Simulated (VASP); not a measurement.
# TaTc (P4/mmm) in VASP: relaxation of volume and atoms at fixed shape with r2SCAN

Aim: the relaxation of volume and atoms at fixed shape of TaTc with r2SCAN.

Everything below comes from runs of VASP 6.6.1. Logs are shortened: lines on timing, memory, paths and dates and some standing lists are left out, and cuts for length are marked.

### Step 1. The cell of the first run

Symmetry: P4/mmm, No. 123, tetragonal system. The conventional cell has a = 2.832 Å, b = 2.832 Å, c = 4.005 Å, α = 90.00°, β = 90.00°, γ = 90.00°. Tc (site symmetry 4/mmm) has 4 Tc at 2.83 Å and 8 Ta at 2.83 Å within 3.7 Å. Within 3.7 Å of Ta (site symmetry 4/mmm) lie 8 Tc at 2.83 Å and 4 Ta at 2.83 Å.

### Step 2. Relaxation of volume and atoms at fixed shape, r2SCAN

POSCAR

```
TaTc
1.0
    4.0050000000      0.0000000000      0.0000000000
    0.0000000000      4.0050000000      0.0000000000
    0.0000000000      0.0000000000      4.0050000000
Tc Ta
2 2
Direct
    0.0000000000      0.0000000000      0.0000000000
    0.0000000000      0.5000000000      0.5000000000
    0.5000000000      0.0000000000      0.5000000000
    0.5000000000      0.5000000000      0.0000000000
```

INCAR.step1

```
  PREC = Accurate
  ENCUT = 600
  ISMEAR = -1
  SIGMA = 0.05
  LREAL = False
  LASPH = True
  NELM = 60
  GGA = PE
  ALGO = Normal
  EDIFF = 1E-4
  LWAVE = True
  LCHARG = False
```

INCAR.step2

```
  PREC = Accurate
  ENCUT = 600
  EDIFF = 1E-6
  ISMEAR = -1
  SIGMA = 0.05
  LREAL = False
  LASPH = True
  NELM = 60
  ALGO = Normal
  ISIF = 8
  LWAVE = False
  LCHARG = False
  METAGGA = R2SCAN
  LMIXTAU = True
  IBRION = 2
  NSW = 80
  EDIFFG = -0.01
  ISTART = 1
```

KPOINTS

```
Automatic mesh
0
Gamma
  5 5 5
```

Potentials or basis: VASP PAW PBE potentials, release 64 (Tc_pv, Ta_pv).

Launch:

```console
$ cat potpaw_PBE.64/Tc_pv/POTCAR potpaw_PBE.64/Ta_pv/POTCAR > POTCAR
$ cp INCAR.step1 INCAR
$ mpirun -np 1 vasp_std > vasp.out
$ cp INCAR.step2 INCAR
$ mpirun -np 1 vasp_std > vasp.out
```

OUTCAR:

```text
PREC = Accurate
   ENCUT = 600
   EDIFF = 1E-6
   ISMEAR = -1
   LREAL = False
   LASPH = True
   NELM = 60
   ISIF = 8
   METAGGA = R2SCAN
   IBRION = 2
   NSW = 80
   EDIFFG = -0.01
   ISTART = 1

 ion  position               nearest neighbor table
   1  0.000  0.000  0.000-   2 2.83   3 2.83   4 2.83   2 2.83   3 2.83   2 2.83   4 2.83   2 2.83
                             3 2.83   4 2.83   3 2.83   4 2.83
   2  0.000  0.500  0.500-   1 2.83   3 2.83   4 2.83   1 2.83   4 2.83   1 2.83   3 2.83   1 2.83
                             3 2.83   4 2.83   4 2.83   3 2.83
   3  0.500  0.000  0.500-   1 2.83   2 2.83   4 2.83   1 2.83   4 2.83   2 2.83   4 2.83   4 2.83
                             1 2.83   2 2.83   1 2.83   2 2.83
   4  0.500  0.500  0.000-   1 2.83   2 2.83   3 2.83   2 2.83   3 2.83   1 2.83   3 2.83   3 2.83
                             1 2.83   2 2.83   2 2.83   1 2.83

  LATTYP: Found a simple cubic cell.
 ALAT       =     4.0050000000

  Lattice vectors:

 A1 = (   4.0050000000,   0.0000000000,   0.0000000000)
 A2 = (   0.0000000000,   4.0050000000,   0.0000000000)
 A3 = (   0.0000000000,   0.0000000000,   4.0050000000)

Analysis of symmetry for initial positions (statically):
=====================================================================
 Subroutine PRICEL returns following result:

  LATTYP: Found a simple tetragonal cell.
 ALAT       =     2.8319626587
 C/A-ratio  =     1.4142135624

  Lattice vectors:

 A1 = (   0.0000000000,   2.0025000000,  -2.0025000000)
 A2 = (   0.0000000000,   2.0025000000,   2.0025000000)
 A3 = (   4.0050000000,   0.0000000000,   0.0000000000)

   2 primitive cells build up your supercell.

 Routine SETGRP: Setting up the symmetry group for a
 simple cubic supercell.

 Subroutine GETGRP returns: Found 16 space group operations
 (whereof 16 operations were pure point group operations)
 out of a pool of 48 trial point group operations.

The static configuration has the point symmetry D_4h.

Analysis of symmetry for dynamics (positions and initial velocities):
=====================================================================
 Subroutine PRICEL returns following result:

  LATTYP: Found a simple tetragonal cell.
 ALAT       =     2.8319626587
 C/A-ratio  =     1.4142135624

  Lattice vectors:

 A1 = (   0.0000000000,   2.0025000000,  -2.0025000000)
 A2 = (   0.0000000000,   2.0025000000,   2.0025000000)
 A3 = (   4.0050000000,   0.0000000000,   0.0000000000)

   2 primitive cells build up your supercell.

 Routine SETGRP: Setting up the symmetry group for a
 simple cubic supercell.

 Subroutine GETGRP returns: Found 16 space group operations
 (whereof 16 operations were pure point group operations)
 out of a pool of 48 trial point group operations.

The dynamic configuration has the point symmetry D_4h.

 Subroutine INISYM returns: Found 16 space group operations
 (whereof 16 operations are pure point group operations),
 and found     2 'primitive' translations

----------------------------------------------------------------------------------------

                                     Primitive cell

  volume of cell :      32.1202

  direct lattice vectors                    reciprocal lattice vectors
     0.000000000  2.002500000 -2.002500000     0.000000000  0.249687890 -0.249687890
     0.000000000  2.002500000  2.002500000     0.000000000  0.249687890  0.249687890
     4.005000000  0.000000000  0.000000000     0.249687890  0.000000000  0.000000000

  length of vectors
     2.831962659  2.831962659  4.005000000     0.353112001  0.353112001  0.249687890

  position of ions in fractional coordinates (direct lattice)
     0.000000000  0.000000000  0.000000000
     0.500000000  0.500000000  0.500000000

  ion indices of the primitive-cell ions
   primitive index   ion index
                 1           1
                 2           3

----------------------------------------------------------------------------------------

 KPOINTS: Automatic mesh

Automatic generation of k-mesh.
 Grid dimensions read from file:
 generate k-points for:    5    5    5

 Generating k-lattice:

  Cartesian coordinates                     Fractional coordinates (reciprocal lattice)
     0.049937578  0.000000000  0.000000000     0.200000000  0.000000000  0.000000000
     0.000000000  0.049937578  0.000000000     0.000000000  0.200000000  0.000000000
     0.000000000  0.000000000  0.049937578     0.000000000  0.000000000  0.200000000

  Length of vectors
     0.049937578  0.049937578  0.049937578

  Shift w.r.t. Gamma in fractional coordinates (k-lattice)
     0.000000000  0.000000000  0.000000000

 Subroutine IBZKPT returns following result:
 ===========================================

 Found     18 irreducible k-points:

 Following reciprocal coordinates:
            Coordinates               Weight
  0.000000  0.000000  0.000000      1.000000
  0.200000  0.000000  0.000000      2.000000
  0.000000  0.200000  0.000000      4.000000
  0.400000  0.000000  0.000000      2.000000
  0.000000  0.400000  0.000000      4.000000
  0.200000  0.200000  0.000000      8.000000
[... 10 lines left out ...]
  0.200000  0.400000  0.400000      8.000000
  0.400000  0.400000  0.400000      8.000000
   k-points           NKPTS =     18   k-points in BZ     NKDIM =     18   number of bands    NBANDS=     28
   number of dos      NEDOS =    301   number of ions     NIONS =      4
   total plane-waves  NPLWV =  32768
   dimension x,y,z NGX =    32 NGY =   32 NGZ =   32
   dimension x,y,z NGXF=    64 NGYF=   64 NGZF=   64
   ions per type =               2   2
   NGX,Y,Z   is equivalent  to a cutoff of  13.28, 13.28, 13.28 a.u.
   NGXF,Y,Z  is equivalent  to a cutoff of  26.57, 26.57, 26.57 a.u.
 SYSTEM =  unknown system
   PREC   = accura    normal or accurate (medium, high low for compatibility)
   ISTART =      1    job   : 0-new  1-cont  2-samecut
   ICHARG =      0    charge: 1-file 2-atom 10-const
   ISPIN  =      1    spin polarized calculation?
   LNONCOLLINEAR =      F non collinear calculations
   LSORBIT =      F    spin-orbit coupling
   LASPH  =      T    aspherical Exc in radial PAW
   ENCUT  =  600.0 eV  44.10 Ry    6.64 a.u.   8.00  8.00  8.00*2*pi/ulx,y,z
   NELM   =     60;   NELMIN=  2; NELMDL=  0     # of ELM steps
   EDIFF  = 0.1E-05   stopping-criterion for ELM
   LREAL  =      F    real-space projection
   EDIFFG = -.1E-01   stopping-criterion for IOM
   NSW    =     80    number of steps for IOM
   IBRION =      2    ionic relax: 0-MD 1-quasi-New 2-CG
   NFREE  =      1    steps in history (QN), initial steepest desc. (CG)
   ISIF   =      8    stress and relaxation
   ISYM   =      2    0-nonsym 1-usesym 2-fastsym
   POTIM  = 0.5000    time-step for ionic-motion
   TEBEG  =    0.0;   TEEND  =   0.0 temperature during run
   PSTRESS=    0.0 pullay stress
   NELECT =      48.0000    total number of electrons
   NUPDOWN=      -1.0000    fix difference up-down
   EMIN   =  10.00;   EMAX   =-10.00  energy-range for DOS
   EFERMI =   0.00;   METHOD = LEGACY
   ISMEAR =    -1;   SIGMA  =   0.05  broadening in eV -4-tet -1-fermi 0-gaus
   EFERMI_NEDOS =   21; number of points for ismear=-14 and -15
   IALGO  =     38    algorithm
   IMIX   =      4    mixing-type and parameters
     AMIX     =   0.40;   BMIX     =  1.00
     AMIX_MAG =   1.60;   BMIX_MAG =  1.00
  volume/ion in A,a.u.               =      16.06       108.38
  Fermi-wavevector in a.u.,A,eV,Ry     =   1.485546  2.807275 30.025969  2.206846
  Thomas-Fermi vector in A             =   2.598944
   LORBIT       =      0    0 simple, 1 ext, 2 COOP (PROOUT), +10 PAW based schemes
   METAGGA = R2SCAN    functional components
   LHFCALC =     F    Hartree Fock is set to
   AEXX    =    0.0000 exact exchange contribution
   IVDW    =     0    specifies the selected vdW correction
   LEPSILON=     F    determine dielectric tensor
   LRPA    =     F    only Hartree local field effects (RPA)
 conjugate gradient relaxation of ions
 non-spin polarized calculation
  energy-cutoff  :      600.00
  volume of cell :       64.24
 maximum number of plane-waves:      2164
 NGX is ok and might be reduce to    32
   NGX = 15   NGY = 15   NGZ = 15

--------------------------------------- Ionic step        1  -------------------------------------------

 number of electron      47.9999993 magnetization

 Free energy of the ion-electron system (eV)
  ---------------------------------------------------
  ext. energy  EPLUGINS =         0.00000000
  ---------------------------------------------------
  free energy    TOTEN  =      -148.69975776 eV

  energy without entropy =     -148.66418712  energy(sigma->0) =     -148.68197244

------------------------ aborting loop because EDIFF is reached ----------------------------------------

  FORCE on cell =-STRESS in cart. coord.  units (eV):
  Direction    XX          YY          ZZ          XY          YZ          ZX
  --------------------------------------------------------------------------------------
  -------------------------------------------------------------------------------------
  Total       -3.2359832      3.1911855      3.1911855      0.0000000      0.0000000     -0.0000000
  in kB      -80.7066430     79.5893712     79.5893712      0.0000000      0.0000000     -0.0000000
  external PRESSURE =      26.1573665 kB  Pullay stress =       0.0000000 kB
[... 61 lines left out ...]
  energy  without entropy=     -148.6299065859  energy(sigma->0) =     -148.64927059

--------------------------------------- Ionic step        3  -------------------------------------------

 number of electron      47.9999997 magnetization

 Free energy of the ion-electron system (eV)
  ---------------------------------------------------
  ext. energy  EPLUGINS =         0.00000000
  ---------------------------------------------------
  free energy    TOTEN  =      -148.70516517 eV

  energy without entropy =     -148.66875243  energy(sigma->0) =     -148.68695880

 E-fermi :   8.6752     XC(G=0): -14.3386

 val. band max:        8.6677934257   @ k =   0.0000   0.2000   0.2000
 cond. band min:       8.7015038365   @ k =   0.2000   0.4000   0.4000
 fundamental gap:      0.0337104108
 Fermi energy:         8.6752287648

 k-point     1 :       0.0000    0.0000    0.0000
  band No.  band energies     occupation
      1     -31.2874      2.00000
      2     -31.2874      2.00000
      3     -31.1776      2.00000
      4     -31.0009      2.00000
      5     -30.8256      2.00000
      6     -30.8256      2.00000
[... 578 lines left out ...]
  FREE ENERGIE OF THE ION-ELECTRON SYSTEM (eV)
  ---------------------------------------------------
  free  energy   TOTEN  =      -148.7051651722 eV

  energy  without entropy=     -148.6687524322  energy(sigma->0) =     -148.68695880

 reached required accuracy - stopping structural energy minimisation
```

Run time: 5.8 min. Hardware: 1 thread of Intel Xeon 8259CL, shared host; peak memory 0.22 GiB.

What came out:

- Free energy: -148.7052 eV
- Relaxed volume: 16.23 Å³/atom
- Relaxed cell: a = 4.019 Å, b = 4.019 Å, c = 4.019 Å, α = 90.00°, β = 90.00°, γ = 90.00°
- Space group after relaxing (to 0.1 Å): P4/mmm (No. 123)
- Energy gained by relaxing: 1.4 meV/atom
- Ionic steps: 3
- Pressure after relaxing: 0.0 GPa
- Band gap on the k mesh: zero (bands 24 and 25 overlap by 2.84 eV)

Stress tensor (GPa, compression positive):
```
-10.58   0.00   0.00
  0.00   5.26   0.00
  0.00   0.00   5.26
```

Step by step:
```tsv
step	energy change (eV)	largest force (eV/Å)	pressure (GPa)	volume (Å³)
1	0.0000	0.0000	2.62	64.24
2	0.0311	0.0000	-6.35	66.71
3	-0.0054	0.0000	-0.02	64.92
```

Final structure:
```xyz
4
Lattice="4.0190 0.0000 0.0000 0.0000 4.0190 0.0000 0.0000 0.0000 4.0190" Properties=species:S:1:pos:R:3 pbc="T T T"
Tc    0.0000    0.0000    0.0000
Tc    0.0000    2.0095    2.0095
Ta    2.0095    0.0000    2.0095
Ta    2.0095    2.0095    0.0000
```

Caveat: the PAW data sets were made with another functional, which shifts forces and pressure a little; spin-orbit coupling is left out, which moves the levels of the heavy elements.
